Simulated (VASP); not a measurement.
Consider the following.

```yaml
crystal:
  lattice:
    - [0.00000, 2.61163, 2.61163]
    - [2.61163, 0.00000, 2.61163]
    - [2.61163, 2.61163, 0.00000]
  atoms:
    - { symbol: Mg, position: [0.97128, 0.02872, 0.97128] }
    - { symbol: S, position: [0.50000, 0.50000, 0.50000] }
```

Computed with PBE GGA, VASP's PBE PAW potentials (set 64) (plane waves; VASP). Settings: 480 eV cut-off, 8×8×8 Γ-centred mesh, Gaussian smearing of 0.050 eV, potentials Mg S.

### Question
Give the force on each atom (eV/Å).

### Answer

```json
[
 {"atom": "Mg1", "Fx": "0.000", "Fy": "0.447", "Fz": "0.000"},
 {"atom": "S2", "Fx": "0.000", "Fy": "-0.447", "Fz": "0.000"}
]
```

### Question
Give the stress tensor in GPa (positive for a compressed cell).

### Answer

```
-0.19   0.00   0.00
 0.00   2.52   0.00
 0.00   0.00  -0.19
```
The pressure is its mean diagonal, 0.72 GPa.

The compound is MgS in the rock salt structure. This cell was strained or had an atom moved on purpose.
